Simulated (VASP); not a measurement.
# SnTe: structure and properties in VASP, part 2 of 4

Aim: relax SnTe, then compute properties on the relaxed cell. Left out of this account: 1 further run (core levels: core levels are not valid at this level). The start is a cell from a database of measured crystal structures.

VASP 6.6.1, plane waves and PAW; the level of theory is named at each step.

So far, gap on the k-mesh (eV): step 2 (relaxing cell and atoms (SCAN)) 0.636. The relaxed cell has a = 6.338 Å (conventional setting).

The database entry behind the starting cell differs from later determinations by our own check (about 0.3 % short), so it need not match the best structure at ambient conditions.

### 4. Single point with fields (SCAN)

Level of this step: SCAN; plane waves and PAW (Sn_d, Te) (VASP).

The relaxed cell gets a fresh self-consistent run, on a basis set for its own volume, to fix the density and to check the remaining stress.

File INCAR:

```
SYSTEM = SnTe
PREC = Accurate
ENCUT = 400
EDIFF = 1E-06
NELM = 100
ISMEAR = 0
SIGMA = 0.05
LREAL = .FALSE.
ALGO = Normal
METAGGA = SCAN
LASPH = .TRUE.
NBANDS = 16
LORBIT = 11
LWAVE = .FALSE.
LCHARG = .TRUE.
ISIF = 2
LELF = .TRUE.
LVHAR = .TRUE.
```

File POSCAR:

```
SnTe
1.0
    0.0000000000      3.1689865818      3.1689865818
    3.1689865818      0.0000000000      3.1689865818
    3.1689865818      3.1689865818      0.0000000000
Sn Te
1 1
Direct
    0.0000000000      0.0000000000      0.0000000000
    0.5000000000      0.5000000000      0.5000000000
```

File KPOINTS:

```
Automatic mesh
0
Gamma
7 7 7
0 0 0
```

PAW data sets: Sn_d and Te (PBE family, release 64).

On the command line:

```sh
mpirun -np 2 vasp_std
```

What it wrote:

```text
[banner, memory and clock lines left out]
running    2 mpi-ranks, on    1 nodes
 distrk:  each k-point on    2 cores,    1 groups
 distr:  one band on    1 cores,    2 groups

 POSCAR found type information on POSCAR SnTe
 POSCAR found :  2 types and       2 ions
 [... a notice as in an earlier step ...]

 LDA part: xc-table for (None), standard interpolation
 POSCAR, INCAR and KPOINTS ok, starting setup
 FFT: planning ... GRIDC
 FFT: planning ... GRID_SOFT
 FFT: planning ... GRID
 WAVECAR not read
 entering main loop
       N       E                     dE             d eps       ncg     rms          rms(c)
DAV:   1     0.447644124146E+02    0.44764E+02   -0.85945E+03   656   0.124E+03
DAV:   2    -0.676185933540E+02   -0.11238E+03   -0.10994E+03   712   0.310E+02
DAV:   3    -0.762222970337E+02   -0.86037E+01   -0.85848E+01   848   0.830E+01
[... 1 cycle as in an earlier step ...]
DAV:   5    -0.764540121320E+02   -0.97330E-02   -0.97329E-02   928   0.281E+00    0.462E+00
DAV:   6    -0.735373889854E+02    0.29166E+01   -0.79912E-01   808   0.130E+01    0.362E+00
[... 3 cycles as in an earlier step ...]
DAV:  10    -0.735554604583E+02    0.15734E-03   -0.39253E-04   776   0.192E-01    0.373E-02
[... 1 cycle as in an earlier step ...]
DAV:  12    -0.735553041582E+02   -0.17506E-04   -0.33878E-05   696   0.577E-02    0.200E-02
DAV:  13    -0.735553010109E+02    0.31473E-05   -0.49113E-06   752   0.201E-02    0.942E-03
DAV:  14    -0.735553040582E+02   -0.30473E-05   -0.62755E-07   432   0.722E-03    0.749E-03
DAV:  15    -0.735553149505E+02   -0.10892E-04   -0.21162E-07   368   0.471E-03    0.126E-03
DAV:  16    -0.735553138684E+02    0.10820E-05   -0.49861E-08   344   0.180E-03    0.955E-04
DAV:  17    -0.735553130449E+02    0.82352E-06   -0.18398E-08   344   0.112E-03
   1 F= -.73555313E+02 E0= -.73555313E+02  d E =-.488460E-18
```

It took 60 s on 2 MPI ranks of Intel Xeon Platinum 8488C (Sapphire Rapids), shared host; peak memory 0.3 GiB.

From OUTCAR (step 4):

```text
The static configuration has the point symmetry O_h .

 Found     20 irreducible k-points:

   NELECT =      20.0000    total number of electrons

 E-fermi :   6.6776

  Total        0.0043927      0.0043927      0.0043927      0.0000000     -0.0000000      0.0000000
  in kB        0.1105734      0.1105734      0.1105734      0.0000000     -0.0000000      0.0000000
  external PRESSURE =       0.1105734 kB  Pullay stress =       0.0000000 kB

 POSITION                                       TOTAL-FORCE (eV/Angst)
 -----------------------------------------------------------------------------------
      0.00000      0.00000      0.00000         0.000000      0.000000      0.000000
      3.16899      3.16899      3.16899        -0.000000      0.000000      0.000000
 -----------------------------------------------------------------------------------
    total drift:                               -0.000000      0.000000      0.000000

  FREE ENERGIE OF THE ION-ELECTRON SYSTEM (eV)
  ---------------------------------------------------
  free  energy   TOTEN  =       -73.5553130449 eV

  energy  without entropy=      -73.5553130449  energy(sigma->0) =      -73.55531304

[... 16 parts as in an earlier step ...]
```

Numbers from this step:

| Quantity | Value |
| --- | --- |
| SCF cycles | 17 |

Valence electrons inside each PAW sphere by angular momentum. Sphere charges, by row:

```csv
atom,s (e),p (e),d (e),tot (e)
Sn1,1.322,0.756,9.976,12.05
Te2,1.37,1.949,0.029,3.348
```

ELF in the ac plane of the conventional cell at fractional y = 0.000, with atoms of Sn and Te within 0.2 Å of it. It is the smooth field of the valence electrons, not physical close to the nuclei.

Values, 10 rows by 16 columns, each cell a mean:
```
0.22 0.32 0.42 0.38 0.53 0.79 0.83 0.74 0.71 0.80 0.83 0.66 0.41 0.39 0.38 0.24
0.42 0.39 0.31 0.20 0.27 0.55 0.73 0.80 0.81 0.77 0.65 0.38 0.19 0.25 0.36 0.41
0.56 0.50 0.34 0.15 0.09 0.20 0.37 0.46 0.47 0.42 0.28 0.12 0.10 0.25 0.45 0.55
0.83 0.81 0.73 0.48 0.26 0.30 0.39 0.40 0.40 0.40 0.34 0.26 0.35 0.65 0.80 0.83
0.64 0.78 0.84 0.68 0.43 0.41 0.37 0.20 0.26 0.27 0.43 0.39 0.56 0.81 0.82 0.70
0.71 0.80 0.83 0.66 0.41 0.39 0.38 0.24 0.22 0.32 0.42 0.38 0.53 0.79 0.83 0.74
0.81 0.77 0.65 0.38 0.19 0.25 0.36 0.41 0.42 0.39 0.31 0.20 0.27 0.55 0.73 0.80
0.47 0.42 0.28 0.12 0.10 0.25 0.45 0.55 0.56 0.50 0.34 0.15 0.09 0.20 0.37 0.46
0.40 0.40 0.34 0.26 0.35 0.65 0.80 0.83 0.83 0.81 0.73 0.48 0.26 0.30 0.39 0.40
0.26 0.27 0.43 0.39 0.56 0.81 0.82 0.70 0.64 0.78 0.84 0.68 0.43 0.41 0.37 0.20
```
Columns run along a (6.3 Å), rows up along c (6.3 Å), edges of the conventional cell, whose origin can differ from the input's. Atoms in or near the plane, at fractional coordinates: Sn at (0.00, 0.00), Sn at (0.50, 0.50), Te at (0.50, 0.00), Te at (0.00, 0.50).

Valence density in the ac plane of the conventional cell at fractional y = 0.000, with atoms of Sn and Te within 0.2 Å of it. It is the smooth field of the valence electrons, not physical close to the nuclei.

Values in units of 1e0 e/Å³, 10 rows by 16 columns, each cell a mean:
```
 6.6  3.1  0.6  0.2  0.2  0.4  0.5  0.2  0.1  0.4  0.5  0.3  0.2  0.3  1.7  5.3
 0.6  0.4  0.2  0.1  0.1  0.2  0.3  0.4  0.4  0.4  0.2  0.1  0.1  0.1  0.3  0.6
 0.3  0.2  0.1  0.1  0.1  0.1  0.1  0.2  0.2  0.2  0.1  0.1  0.1  0.1  0.2  0.2
 0.5  0.4  0.3  0.2  0.1  0.2  0.4  1.1  1.4  0.7  0.2  0.1  0.1  0.2  0.4  0.5
-0.1  0.3  0.5  0.3  0.2  0.4  2.3  7.1  8.8  4.1  0.8  0.2  0.2  0.4  0.5  0.1
 0.1  0.4  0.5  0.3  0.2  0.3  1.7  5.3  6.6  3.1  0.6  0.2  0.2  0.4  0.5  0.2
 0.4  0.4  0.2  0.1  0.1  0.1  0.3  0.6  0.6  0.4  0.2  0.1  0.1  0.2  0.3  0.4
 0.2  0.2  0.1  0.1  0.1  0.1  0.2  0.2  0.3  0.2  0.1  0.1  0.1  0.1  0.1  0.2
 1.4  0.7  0.2  0.1  0.1  0.2  0.4  0.5  0.5  0.4  0.3  0.2  0.1  0.2  0.4  1.1
 8.8  4.1  0.8  0.2  0.2  0.4  0.5  0.1 -0.1  0.3  0.5  0.3  0.2  0.4  2.3  7.1
```
Columns run along a (6.3 Å), rows up along c (6.3 Å), edges of the conventional cell, whose origin can differ from the input's. Atoms in or near the plane, at fractional coordinates: Sn at (0.00, 0.00), Sn at (0.50, 0.50), Te at (0.50, 0.00), Te at (0.00, 0.50).

Electrostatic potential energy in the ac plane of the conventional cell at fractional y = 0.000, with atoms of Sn and Te within 0.2 Å of it. With pseudopotentials it is smooth inside the atoms' cores, unlike the true potential.

Ten even steps from '_' (-98 eV) to '@' (3 eV), each cell a mean:
```
__..**@@@@@@##--____..++@@@@@@##--__
--++##@@@@@@%%**--::==##@@@@@@%%**--
##%%@@@@@@@@@@%%####%%@@@@@@@@@@%%##
@@@@@@@@@@@@@@@@@@@@@@@@@@@@@@@@@@@@
@@@@@@@@@@@@@@@@@@@@@@@@@@@@@@@@@@@@
%%@@@@@@@@@@@@@@@@@@@@@@@@@@@@@@@@@@
++**%%@@@@@@@@##**++##%%@@@@@@@@##++
..::**@@@@@@%%++....--##@@@@@@%%==..
__..++%%@@@@##--____..++@@@@@@##::__
__..++@@@@@@##--____..**@@@@@@##--__
::==##@@@@@@%%**----++##@@@@@@%%**--
##%%@@@@@@@@@@%%####%%@@@@@@@@@@%%##
@@@@@@@@@@@@@@@@@@@@@@@@@@@@@@@@@@@@
@@@@@@@@@@@@@@@@@@@@@@@@@@@@@@@@@@@@
@@@@@@@@@@@@@@@@@@%%@@@@@@@@@@@@@@@@
++##%%@@@@@@@@##++++**%%@@@@@@@@##**
..--##@@@@@@%%==....::**@@@@@@%%++..
__..++@@@@@@##::____..++%%@@@@##--__
```
Columns run along a (6.3 Å; values clipped at the 3rd and 97th percentile), rows up along c (6.3 Å), edges of the conventional cell, whose origin can differ from the input's. Atoms in or near the plane, at fractional coordinates: Sn at (0.00, 0.00), Sn at (0.50, 0.50), Te at (0.50, 0.00), Te at (0.00, 0.50).

In this run the pressure is 0.01 GPa, small enough to go on.

### 5. Bands along the symmetry lines (SCAN)

The mesh alone shows little of the dispersion and can miss band extrema, so KPOINTS_OPT adds a path through the symmetry points after the self-consistent cycle.

File INCAR:

```
SYSTEM = SnTe
PREC = Accurate
ENCUT = 400
EDIFF = 1E-06
NELM = 100
ISMEAR = 0
SIGMA = 0.05
LREAL = .FALSE.
ALGO = Normal
METAGGA = SCAN
LASPH = .TRUE.
NBANDS = 22
LORBIT = 11
LWAVE = .FALSE.
LCHARG = .FALSE.
KPAR = 2
```

POSCAR is that of step 4.

KPOINTS is that of step 4.

File KPOINTS_OPT:

```
Line mode
16
Line-mode
Reciprocal
  0.00000000   0.00000000   0.00000000 GAMMA
  0.50000000   0.00000000   0.50000000 X

  0.50000000   0.00000000   0.50000000 X
  0.50000000   0.25000000   0.75000000 W

  0.50000000   0.25000000   0.75000000 W
  0.37500000   0.37500000   0.75000000 K

  0.37500000   0.37500000   0.75000000 K
  0.00000000   0.00000000   0.00000000 GAMMA

  0.00000000   0.00000000   0.00000000 GAMMA
  0.50000000   0.50000000   0.50000000 L

  0.50000000   0.50000000   0.50000000 L
  0.62500000   0.25000000   0.62500000 U

  0.62500000   0.25000000   0.62500000 U
  0.50000000   0.25000000   0.75000000 W

  0.50000000   0.25000000   0.75000000 W
  0.50000000   0.50000000   0.50000000 L

  0.50000000   0.50000000   0.50000000 L
  0.37500000   0.37500000   0.75000000 K

  0.62500000   0.25000000   0.62500000 U
  0.50000000   0.00000000   0.50000000 X
```

On the command line:

```sh
mpirun -np 2 vasp_std
```

What it wrote:

```text
[... set-up lines as in an earlier step ...]
 entering main loop
       N       E                     dE             d eps       ncg     rms          rms(c)
DAV:   1     0.699883524861E+02    0.69988E+02   -0.78684E+03   954   0.888E+02
DAV:   2    -0.618703714129E+02   -0.13186E+03   -0.12642E+03   954   0.303E+02
DAV:   3    -0.760012204956E+02   -0.14131E+02   -0.14046E+02  1038   0.774E+01
DAV:   4    -0.764396081601E+02   -0.43839E+00   -0.43822E+00  1064   0.144E+01
DAV:   5    -0.764539394801E+02   -0.14331E-01   -0.14331E-01  1166   0.269E+00    0.457E+00
DAV:   6    -0.735374291779E+02    0.29165E+01   -0.72089E-01  1036   0.942E+00    0.346E+00
DAV:   7    -0.735511353918E+02   -0.13706E-01   -0.66178E-02   988   0.171E+00    0.124E+00
DAV:   8    -0.735547956114E+02   -0.36602E-02   -0.11430E-02  1042   0.775E-01    0.343E-01
DAV:   9    -0.735555862643E+02   -0.79065E-03   -0.18852E-03  1136   0.297E-01    0.121E-01
DAV:  10    -0.735553999107E+02    0.18635E-03   -0.21215E-04  1290   0.107E-01    0.240E-02
DAV:  11    -0.735553038930E+02    0.96018E-04   -0.17788E-05  1038   0.292E-02    0.278E-02
DAV:  12    -0.735552852222E+02    0.18671E-04   -0.76533E-06  1214   0.259E-02    0.927E-03
DAV:  13    -0.735552952246E+02   -0.10002E-04   -0.11358E-06   912   0.104E-02    0.412E-03
DAV:  14    -0.735553093192E+02   -0.14095E-04   -0.20072E-07   566   0.400E-03    0.683E-04
DAV:  15    -0.735553151284E+02   -0.58092E-05   -0.44182E-08   560   0.165E-03    0.982E-04
DAV:  16    -0.735553123849E+02    0.27435E-05   -0.23873E-08   548   0.178E-03    0.299E-04
DAV:  17    -0.735553120645E+02    0.32043E-06   -0.24989E-09   542   0.422E-04
   1 F= -.73555312E+02 E0= -.73555312E+02  d E =-.126555E-19
 Start KPOINTS_OPT (optional k-point list driver)
k-point batch [1-20\160]
       N       E                     dE             ncg
DAV:   1     0.807714533379E+02   -0.69321E+04      928
DAV:   2    -0.269064354164E+04   -0.27714E+04      934
DAV:   3    -0.298100753403E+04   -0.29036E+03     1062
DAV:   4    -0.298992900266E+04   -0.89215E+01     1060
DAV:   5    -0.299022677202E+04   -0.29777E+00     1226
DAV:   6    -0.299023345879E+04   -0.66868E-02     1096
DAV:   7    -0.299023369911E+04   -0.24032E-03     1294
DAV:   8    -0.299023370487E+04   -0.57605E-05      918
DAV:   9    -0.299023370510E+04   -0.23118E-06      764
[...]
k-point batch [141-160\160]
       N       E                     dE             ncg
DAV:   1    -0.131588066479E+03   -0.11645E+05      946
DAV:   2    -0.278873668132E+04   -0.26571E+04      934
DAV:   3    -0.308320326661E+04   -0.29447E+03     1080
DAV:   4    -0.309188381543E+04   -0.86805E+01     1140
DAV:   5    -0.309219583793E+04   -0.31202E+00     1102
DAV:   6    -0.309220156457E+04   -0.57266E-02     1180
DAV:   7    -0.309220173630E+04   -0.17173E-03     1236
DAV:   8    -0.309220173722E+04   -0.92217E-06      970
```

It took 4.6 min on 2 MPI ranks; peak memory 0.35 GiB.

From OUTCAR (step 5):

```text
   k-points           NKPTS =     20   k-points in BZ     NKDIM =     20   number of bands    NBANDS=     22

   NELECT =      20.0000    total number of electrons

 E-fermi :   6.7052

 k-point     1 :       0.0000    0.0000    0.0000
  band No.  band energies     occupation
    ...
      6      -6.6495      2.00000
      7       1.6088      2.00000
      8       4.3281      2.00000
      9       4.3281      2.00000
     10       4.3284      2.00000
     11       9.9614      0.00000
     12       9.9614      0.00000
     13       9.9622      0.00000
     14      11.7737      0.00000
     15      11.7737      0.00000
    ...

  Total        0.0037853      0.0037853      0.0037853      0.0000000      0.0000000      0.0000000
  in kB        0.0952841      0.0952841      0.0952841      0.0000000      0.0000000      0.0000000
  external PRESSURE =       0.0952841 kB  Pullay stress =       0.0000000 kB

 POSITION                                       TOTAL-FORCE (eV/Angst)
 -----------------------------------------------------------------------------------
      0.00000      0.00000      0.00000        -0.000000      0.000000      0.000000
      3.16899      3.16899      3.16899         0.000000     -0.000000     -0.000000
 -----------------------------------------------------------------------------------
    total drift:                               -0.000000      0.000000      0.000000

  FREE ENERGIE OF THE ION-ELECTRON SYSTEM (eV)
  ---------------------------------------------------
  free  energy   TOTEN  =       -73.5553120645 eV

  energy  without entropy=      -73.5553120645  energy(sigma->0) =      -73.55531206

[... 9 parts as in an earlier step ...]

[... 7 further parts left out ...]
```

Spin-orbit coupling is off here; with elements this heavy it splits and shifts levels by tenths of an eV or more.

Numbers from this step:

```yaml
bands: 22
fermi_energy: 6.705 eV
pressure: 0.009528 GPa
least_gap_on_mesh_and_path: 0.03970 eV
least_direct_gap_on_mesh_and_path: 0.03970 eV
valence_top_at_k: 0.5, 0.5, 0.5
conduction_bottom_at_k: 0.5, 0.5, 0.5
least_direct_gap_at_k: 0.5, 0.5, 0.5
```

Electronic bands along the path, in eV, zero at the valence-band top; v1 is the highest filled band, c1 the lowest empty one:

```csv
point,v4,v3,v2,v1,c1,c2,c3,c4
Γ,-5.08,-2.36,-2.36,-2.36,3.28,3.28,3.28,5.09
0.47 of the way,-6.69,-3.18,-3.18,-1.84,1.59,3.44,3.76,3.76
X,-6.98,-5.78,-3.96,-3.96,2.49,4.90,4.90,6.45
0.47 of the way,-7.46,-5.61,-4.29,-2.90,3.15,3.16,5.14,6.07
W,-7.89,-5.03,-5.03,-0.95,0.70,4.85,4.85,6.17
0.47 of the way,-7.90,-5.28,-4.43,-1.71,1.50,4.12,5.21,5.43
K,-7.93,-5.38,-3.44,-2.90,2.94,3.15,4.41,5.64
0.47 of the way,-7.57,-3.75,-1.77,-0.43,0.50,0.51,3.79,5.55
Γ,-5.08,-2.36,-2.36,-2.36,3.28,3.28,3.28,5.09
0.53 of the way,-7.28,-2.20,-2.20,-1.01,1.34,1.34,1.50,5.57
L,-8.83,-1.93,-1.93,0.00,0.04,0.21,0.21,8.21
0.47 of the way,-8.58,-3.72,-2.61,-1.70,1.23,1.46,3.10,6.44
U,-7.93,-5.38,-3.44,-2.90,2.94,3.15,4.41,5.64
0.47 of the way,-7.91,-5.30,-4.30,-1.88,1.69,4.02,5.06,5.48
W,-7.89,-5.03,-5.03,-0.95,0.70,4.85,4.85,6.17
0.53 of the way,-8.50,-3.80,-3.42,-1.06,0.36,2.69,3.34,6.47
L,-8.83,-1.93,-1.93,0.00,0.04,0.21,0.21,8.21
0.47 of the way,-8.58,-3.72,-2.61,-1.70,1.23,1.46,3.10,6.44
K,-7.93,-5.38,-3.44,-2.90,2.94,3.15,4.41,5.64
jump to U,-7.93,-5.38,-3.44,-2.90,2.94,3.15,4.41,5.64
0.47 of the way,-7.36,-5.67,-3.81,-3.58,2.92,4.15,4.44,6.19
X,-6.98,-5.78,-3.96,-3.96,2.49,4.90,4.90,6.45
```

Of the projections kept (Sn, Te), the largest for each band there; the rest of the weight can lie on other orbitals:

```csv
point,v4,v3,v2,v1,c1,c2,c3,c4
Γ,Sn 0.64,Te 0.75,Te 0.75,Te 0.75,Sn 0.75,Sn 0.75,Sn 0.75,Te 0.52
X,Sn 0.89,Te 0.60,Te 0.65,Te 0.65,Sn 0.53,Sn 0.59,Sn 0.59,Te 0.57
W,Sn 0.92,Te 0.61,Te 0.61,Te 0.76,Sn 0.86,Te 0.74,Te 0.74,Sn 0.74
K,Sn 0.90,Te 0.61,Te 0.68,Sn 0.50,Sn 0.62,Te 0.55,Sn 0.75,Te 0.61
Γ,Sn 0.64,Te 0.75,Te 0.75,Te 0.75,Sn 0.75,Sn 0.75,Sn 0.75,Te 0.52
L,Sn 0.85,Te 0.93,Te 0.93,Sn 0.66,Te 0.52,Sn 0.92,Sn 0.92,Te 0.71
```

The electronic bands as a text plot (rows in eV, shown from -8.0 to 5.1 only):

```
    4.8 |+     +++++  +  ++    ++++++         + + ++        ++  +
    4.3 | ++  ++  +  + ++  ++                + + +  +         ++
    3.7 |   ++     ++   +    ++                 +          +  +
    3.2 |+++ ++    +           +++++        +  +     +       ++
    2.6 |      ++++     ++      +   +         ++     ++     ++ ++
    2.1 | +  +      +     +     +    +       +  +         + +
    1.5 |              +   +   +      +    ++         ++ + +
    1.0 |  ++        ++    ++ +        +    +    +     +  +
    0.5 |                    +          ++++      +++++ ++
   -0.1 |                                *+            ++
   -0.6 |                    **        **              * *
   -1.2 |  **        **     *  *     **    *     ******   *
   -1.7 | *            *   * ****   *    ** *           *  *
   -2.3 |*   *      *     ***   ********* ** *  *      * ** *
   -2.8 | ***           ***    **          *****      **  ** *
   -3.4 |    **    *     *    *               **     **     ***
   -3.9 |      ****     *    *              *   *    *     *   **
   -4.5 |      *   **  *   **                *      *
   -5.0 |*           **  **      **           *  ***        *
   -5.5 | *     *****  **       *  *           **            ****
   -6.1 |  *                        *
   -6.6 |   **                **     *
   -7.2 |     ******                  *                        **
   -7.7 |           *****    *         *       ****           *
         Γ       X    W  K        Γ      L     U  W     L   K|U X
```

The path lowers the gap by 0.60 eV against the mesh alone, so a band edge lies off the mesh.

(Continued in part 3 of 4.)

[Lines on the potential files, build, host, timing and source positions are cut from VASP's logs without a mark.]

[Logs are printed without paths, hosts, clocks, repeated set-up lines and the standing remarks that a program may print on its own settings, such as how far it seeks lower states.]

[Hosts, paths, dates, database ids (printed as entryN), source tags and the programs' standing remarks are cut or masked in the printed files.]

[A measured line is paired with the nearest computed mode of its activity, which favours agreement.]

[In band tables of VASP the shares of atoms and orbitals are scaled to a sum of 1 inside the atoms' spheres.]
